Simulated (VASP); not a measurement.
Here is the system:

```yaml
crystal:
  lattice:
    - [0.00000, 3.03969, 3.03969]
    - [3.03969, 0.00000, 3.03969]
    - [3.03969, 3.03969, 0.00000]
  atoms:
    - { symbol: Cd, position: [0.00000, 0.00000, 0.00000] }
    - { symbol: Se, position: [0.25000, 0.25000, 0.25000] }
```

All values below come from PBEsol GGA, VASP's PBE PAW potentials (set 64) (plane waves; VASP 6.6.1). Numerical set-up: 480 eV cut-off, 10×10×10 Γ-centred mesh, Gaussian smearing of 0.050 eV, potentials Cd Se.

Each row applies one change to this cell, which was relaxed at other settings and keeps the small stress of the first row; at a fixed cut-off the stress holds a Pulay part, so it need not integrate to ΔE exactly. Stress is in GPa, positive when the cell is compressed; gaps are those on the k-mesh, and 0.00 means metallic.

| change | ΔE (meV/atom) | σxx | σyy | σzz | largest shear component, with its sign (GPa) | gap (eV) |
|---|---|---|---|---|---|---|
| none | 0.0 | 0.37 | 0.37 | 0.37 | 0.00 | 0.49 |
| uniaxial strain of +0.5 % along z | -0.2 | 0.14 | 0.14 | 0.05 | 0.00 | 0.47 |
| uniaxial strain of -0.5 % along z | 0.5 | 0.62 | 0.62 | 0.70 | 0.00 | 0.49 |
| uniaxial strain of +1.0 % along z | -0.1 | -0.09 | -0.09 | -0.27 | 0.00 | 0.46 |
| uniaxial strain of -1.0 % along z | 1.3 | 0.87 | 0.87 | 1.03 | 0.00 | 0.48 |
| uniaxial strain of +1.5 % along z | 0.2 | -0.31 | -0.31 | -0.59 | 0.00 | 0.44 |
| uniaxial strain of -1.5 % along z | 2.4 | 1.13 | 1.13 | 1.37 | 0.00 | 0.48 |
| uniaxial strain of +2.0 % along z | 0.8 | -0.53 | -0.53 | -0.91 | 0.00 | 0.42 |
| uniaxial strain of -2.0 % along z | 3.7 | 1.40 | 1.40 | 1.71 | 0.00 | 0.48 |
| uniaxial strain of +2.5 % along z | 1.7 | -0.74 | -0.74 | -1.22 | 0.00 | 0.41 |
| uniaxial strain of -2.5 % along z | ___ | ___ | ___ | ___ | ___ | ___ |
| uniaxial strain of +3.0 % along z | ___ | ___ | ___ | ___ | ___ | ___ |
| uniaxial strain of -3.0 % along z | 7.4 | 1.96 | 1.96 | 2.39 | 0.00 | 0.48 |

Fill in the missing entries.

- uniaxial strain of +3.0 % along z, ΔE (meV/atom): 2.9
- uniaxial strain of +3.0 % along z, σxx: -0.94
- uniaxial strain of +3.0 % along z, σyy: -0.94
- uniaxial strain of +3.0 % along z, σzz: -1.52
- uniaxial strain of +3.0 % along z, largest shear component, with its sign (GPa): 0.00
- uniaxial strain of +3.0 % along z, gap (eV): 0.39
- uniaxial strain of -2.5 % along z, ΔE (meV/atom): 5.4
- uniaxial strain of -2.5 % along z, σxx: 1.68
- uniaxial strain of -2.5 % along z, σyy: 1.68
- uniaxial strain of -2.5 % along z, σzz: 2.05
- uniaxial strain of -2.5 % along z, largest shear component, with its sign (GPa): 0.00
- uniaxial strain of -2.5 % along z, gap (eV): 0.48

Failed runs are left out, and for metals the shear rows, which the mesh's noise covers.

The compound is CdSe in the zinc blende structure, whereas wurtzite is the usual form.
